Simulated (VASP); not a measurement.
All values below come from PBEsol GGA, VASP's PBE PAW potentials (set 64) (plane waves; VASP). For the first row: Settings: 520 eV cut-off, 8×8×8 Γ-centred mesh, Gaussian smearing of 0.050 eV, potentials In_d P.

```tsv
system	energy (eV/atom)
InP (zinc blende)	-4.5774
In (bct)	-2.9864
P (black)	-5.7624
```

The references are the elements' solids at the same level; no temperature or zero-point terms are added.  Without a dispersion term in the relaxation, distances and binding between the weakly bound layers, chains or molecules are unreliable, and so is what depends on them.

Task: What is the formation energy per atom of InP?

Result: The references average (1×(-2.9864) + 1×(-5.7624))/2 = -4.3744 eV, so the formation energy is -4.5774 − (-4.3744) = -0.203 eV/atom.
